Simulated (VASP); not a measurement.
# Cd2SeS (P-4m2) in VASP: settings compared

Aim: see how the results for Cd2SeS move with the level of theory and the settings. Levels: r2SCAN, PBE. Tasks: single point.

Everything below comes from runs of VASP 6.6.1. Logs are shortened: lines on timing, memory, paths and dates and some standing lists are left out, and cuts for length are marked.

### Step 1. The cell of the first run

It takes space group P-4m2 (No. 115, tetragonal). The conventional cell has a = 4.248 Å, b = 4.248 Å, c = 6.001 Å, α = 90.00°, β = 90.00°, γ = 90.00°. S (site symmetry -4m2) has 4 Cd at 2.56 Å within 3.4 Å. Within 3.4 Å of Cd (site symmetry 2mm) lie 2 S at 2.56 Å and 2 Se at 2.64 Å. Within 3.5 Å of Se (site symmetry -4m2) lie 4 Cd at 2.64 Å.

### Step 2. Single point, r2SCAN

POSCAR reads:

```
Cd2SeS
1.0
    4.2477477898      0.0000000000      0.0000000000
    0.0000000000      4.2477477898      0.0000000000
    0.0000000000      0.0000000000      6.0010676466
S Cd Se
1 2 1
Direct
    0.0000000000      0.0000000000      0.0000000000
    0.0000000000      0.5000000000      0.7619663864
    0.5000000000      0.0000000000      0.2380336136
    0.5000000000      0.5000000000      0.5000000000
```

INCAR.step1 reads:

```
ALGO = Normal
EDIFF = 1E-5
ENCUT = 550
GGA = PE
GGA_COMPAT = F
ISMEAR = 0
LASPH = T
LCHARG = F
LREAL = F
LWAVE = T
NBANDS = 26
NELM = 120
PREC = Accurate
SIGMA = 0.01
```

INCAR.step2 reads:

```
ALGO = Normal
EDIFF = 1E-6
ENCUT = 550
GGA_COMPAT = F
ISIF = 2
ISMEAR = 0
ISTART = 1
LASPH = T
LCHARG = F
LMIXTAU = T
LREAL = F
LWAVE = F
METAGGA = R2SCAN
NBANDS = 26
NELM = 120
PREC = Accurate
SIGMA = 0.01
```

KPOINTS reads:

```
k-points
0
Gamma
  4 4 2
```

Potentials or basis: VASP PAW PBE potentials, release 64 (S, Cd, Se).

Launch:

```
cat potpaw_PBE.64/S/POTCAR potpaw_PBE.64/Cd/POTCAR potpaw_PBE.64/Se/POTCAR > POTCAR
cp INCAR.step1 INCAR
mpirun -np 1 vasp_std > vasp.out
cp INCAR.step2 INCAR
mpirun -np 1 vasp_std > vasp.out
```

OUTCAR:

```text
EDIFF = 1E-6
   ENCUT = 550
   ISIF = 2
   ISMEAR = 0
   ISTART = 1
   LASPH = T
   LREAL = F
   METAGGA = R2SCAN
   NELM = 120
   PREC = Accurate

 ion  position               nearest neighbor table
   1  0.000  0.000  0.000-   2 2.56   3 2.56   2 2.56   3 2.56
   2  0.000  0.500  0.762-   1 2.56   1 2.56   4 2.64   4 2.64
   3  0.500  0.000  0.238-   1 2.56   1 2.56   4 2.64   4 2.64
   4  0.500  0.500  0.500-   2 2.64   3 2.64   3 2.64   2 2.64

  LATTYP: Found a simple tetragonal cell.
 ALAT       =     4.2477477898
 C/A-ratio  =     1.4127645857

  Lattice vectors:

 A1 = (   4.2477477898,   0.0000000000,   0.0000000000)
 A2 = (   0.0000000000,   4.2477477898,   0.0000000000)
 A3 = (   0.0000000000,   0.0000000000,   6.0010676466)

Analysis of symmetry for initial positions (statically):
=====================================================================
 Subroutine PRICEL returns:
 Original cell was already a primitive cell.

 Routine SETGRP: Setting up the symmetry group for a
 simple tetragonal supercell.

 Subroutine GETGRP returns: Found  8 space group operations
 (whereof  8 operations were pure point group operations)
 out of a pool of 16 trial point group operations.

The static configuration has the point symmetry D_2d.

Analysis of symmetry for dynamics (positions and initial velocities):
=====================================================================
 Subroutine PRICEL returns:
 Original cell was already a primitive cell.

 Routine SETGRP: Setting up the symmetry group for a
 simple tetragonal supercell.

 Subroutine GETGRP returns: Found  8 space group operations
 (whereof  8 operations were pure point group operations)
 out of a pool of 16 trial point group operations.

The dynamic configuration has the point symmetry D_2d.

 Subroutine INISYM returns: Found  8 space group operations
 (whereof  8 operations are pure point group operations),
 and found     1 'primitive' translations

----------------------------------------------------------------------------------------

                                     Primitive cell

  volume of cell :     108.2794

  direct lattice vectors                    reciprocal lattice vectors
[... 74 lines left out ...]
   LSORBIT =      F    spin-orbit coupling
   LASPH  =      T    aspherical Exc in radial PAW
   ENCUT  =  550.0 eV  40.42 Ry    6.36 a.u.   8.12  8.12 11.48*2*pi/ulx,y,z
   NELM   =    120;   NELMIN=  2; NELMDL=  0     # of ELM steps
   EDIFF  = 0.1E-05   stopping-criterion for ELM
   LREAL  =      F    real-space projection
   EDIFFG = 0.1E-04   stopping-criterion for IOM
   NSW    =      0    number of steps for IOM
   IBRION =     -1    ionic relax: 0-MD 1-quasi-New 2-CG
   NFREE  =      0    steps in history (QN), initial steepest desc. (CG)
   ISIF   =      2    stress and relaxation
   ISYM   =      2    0-nonsym 1-usesym 2-fastsym
   POTIM  = 0.5000    time-step for ionic-motion
   TEBEG  =    0.0;   TEEND  =   0.0 temperature during run
   PSTRESS=    0.0 pullay stress
   NELECT =      36.0000    total number of electrons
   NUPDOWN=      -1.0000    fix difference up-down
   EMIN   =  10.00;   EMAX   =-10.00  energy-range for DOS
   EFERMI =   0.00;   METHOD = LEGACY
   ISMEAR =     0;   SIGMA  =   0.01  broadening in eV -4-tet -1-fermi 0-gaus
   EFERMI_NEDOS =   21; number of points for ismear=-14 and -15
   IALGO  =     38    algorithm
   IMIX   =      4    mixing-type and parameters
     AMIX     =   0.40;   BMIX     =  1.00
     AMIX_MAG =   1.60;   BMIX_MAG =  1.00
  volume/ion in A,a.u.               =      27.07       182.68
  Fermi-wavevector in a.u.,A,eV,Ry     =   1.134123  2.143183 17.500304  1.286236
  Thomas-Fermi vector in A             =   2.270827
   LORBIT       =      0    0 simple, 1 ext, 2 COOP (PROOUT), +10 PAW based schemes
   METAGGA = R2SCAN    functional components
   LHFCALC =     F    Hartree Fock is set to
   AEXX    =    0.0000 exact exchange contribution
   IVDW    =     0    specifies the selected vdW correction
   LEPSILON=     F    determine dielectric tensor
   LRPA    =     F    only Hartree local field effects (RPA)
 non-spin polarized calculation
 Gauss-broadening in eV      SIGMA  =   0.01
  energy-cutoff  :      550.00
  volume of cell :      108.28
 maximum number of plane-waves:      3208
   NGX = 17   NGY = 17   NGZ = 23

 number of electron      36.0000011 magnetization

 Free energy of the ion-electron system (eV)
  ---------------------------------------------------
  ext. energy  EPLUGINS =         0.00000000
  ---------------------------------------------------
  free energy    TOTEN  =       -65.55013819 eV

  energy without entropy =      -65.55013819  energy(sigma->0) =      -65.55013819

 E-fermi :   0.7382     XC(G=0):  -9.4613

 val. band max:        0.6875079605   @ k =   0.0000   0.0000   0.0000
 cond. band min:       1.9057284435   @ k =   0.0000   0.0000   0.0000
 fundamental gap:      1.2182204830
 Fermi energy:         0.7381617427

 k-point     1 :       0.0000    0.0000    0.0000
  band No.  band energies     occupation
      1     -12.1494      2.00000
      2     -11.6470      2.00000
      3      -7.3511      2.00000
      4      -7.3511      2.00000
      5      -7.3474      2.00000
      6      -7.1329      2.00000
[... 337 lines left out ...]
     25       8.9201      0.00000
     26       8.9201      0.00000

------------------------ aborting loop because EDIFF is reached ----------------------------------------

  FORCE on cell =-STRESS in cart. coord.  units (eV):
  Direction    XX          YY          ZZ          XY          YZ          ZX
  --------------------------------------------------------------------------------------
  -------------------------------------------------------------------------------------
  Total        0.2245450      0.2245450      0.1249008      0.0000000      0.0000000     -0.0000000
  in kB        3.3225231      3.3225231      1.8481184      0.0000000      0.0000000     -0.0000000
  external PRESSURE =       2.8310549 kB  Pullay stress =       0.0000000 kB

 VOLUME and BASIS-vectors are now :
 -----------------------------------------------------------------------------
  energy-cutoff  :      550.00
  volume of cell :      108.28
      direct lattice vectors                 reciprocal lattice vectors
     4.247747790  0.000000000  0.000000000     0.235418874  0.000000000  0.000000000
     0.000000000  4.247747790  0.000000000     0.000000000  0.235418874  0.000000000
     0.000000000  0.000000000  6.001067647     0.000000000  0.000000000  0.166637015

 POSITION                                       TOTAL-FORCE (eV/Angst)
 -----------------------------------------------------------------------------------
      0.00000      0.00000      0.00000         0.000000     -0.000000      0.000000
      0.00000      2.12387      4.57261         0.000000     -0.000000     -0.004652
      2.12387      0.00000      1.42846         0.000000     -0.000000      0.004652
      2.12387      2.12387      3.00053         0.000000      0.000000      0.000000
 -----------------------------------------------------------------------------------
    total drift:                                0.000000      0.000000      0.000000

  FREE ENERGIE OF THE ION-ELECTRON SYSTEM (eV)
  ---------------------------------------------------
  free  energy   TOTEN  =       -65.5501381929 eV

  energy  without entropy=      -65.5501381929  energy(sigma->0) =      -65.55013819
```

Run time: 48 s. Hardware: 1 thread of Intel Xeon 6975P-C (Granite Rapids), shared host; peak memory 0.24 GiB.

Results:

```
Free energy            : -65.5501 eV
Pressure               : 0.3 GPa
Largest force          : 0.005 eV/Å
Band gap on the k mesh : 1.22 eV
```

Forces on the atoms (eV/Å):
```
S    0.000  0.000  0.000
Cd   0.000  0.000 -0.005
Cd   0.000  0.000  0.005
Se   0.000  0.000  0.000
```

Caveat: the k points lie up to 0.52 Å⁻¹ apart; the PAW data sets were made with another functional, which shifts forces and pressure a little.

### Step 3. Single point, PBE

INCAR reads:

```
SYSTEM = Cd2SeS
  PREC = Accurate
  ENCUT = 500
  EDIFF = 1E-6
  ISMEAR = 0
  SIGMA = 0.01
  LREAL = .FALSE.
  LASPH = .TRUE.
  NELM = 120
  ALGO = Normal
  ISIF = 2
  LWAVE = .FALSE.
  LCHARG = .FALSE.
  GGA = PE
  NBANDS = 26
  GGA_COMPAT = .FALSE.
```

KPOINTS reads:

```
regular mesh
0
G
  6 6 4
  0 0 0
```

POSCAR is that of step 2.

Potentials or basis: VASP PAW PBE potentials, release 64 (S, Cd, Se).

Launch:

```
cat potpaw_PBE.64/S/POTCAR potpaw_PBE.64/Cd/POTCAR potpaw_PBE.64/Se/POTCAR > POTCAR
mpirun -np 1 vasp_std > vasp.out
```

It took 25 s on 1 thread of Intel Xeon 6975P-C (Granite Rapids), shared host; peak memory 0.25 GiB.

It converged, with:

```
Free energy            : -11.6011 eV
Pressure               : 1.7 GPa
Largest force          : 0.012 eV/Å
Band gap on the k mesh : 0.77 eV
```

Forces on the atoms (eV/Å):
```
S    0.000  0.000  0.000
Cd   0.000  0.000  0.012
Cd   0.000  0.000 -0.012
Se   0.000  0.000  0.000
```

Levels at points of the mesh, in eV from the valence-band top:
```
           k point  band 14  band 15  band 16  band 17  band 18  band 19  band 20  band 21  band 22  band 23
(0.00, 0.00, 0.00)    -1.86    -1.86    -0.04     0.00     0.00     0.77     3.36     3.97     6.21     6.21
(0.50, 0.00, 0.00)    -3.41    -2.01    -1.97    -1.04    -0.50     3.82     3.96     5.72     6.12     6.38
(0.50, 0.50, 0.00)    -3.96    -1.98    -1.81    -1.81    -1.66     3.14     3.54     3.98     3.98     8.83
(0.00, 0.00, 0.50)    -2.41    -1.28    -1.28    -0.75    -0.75     3.33     3.35     4.43     4.58     7.72
(0.50, 0.00, 0.50)    -4.19    -1.02    -0.79    -0.72    -0.48     2.52     2.73     6.58     6.59     6.78
(0.50, 0.50, 0.50)    -3.88    -2.26    -2.15    -2.15    -2.10     5.06     5.06     5.24     5.35     6.71
```
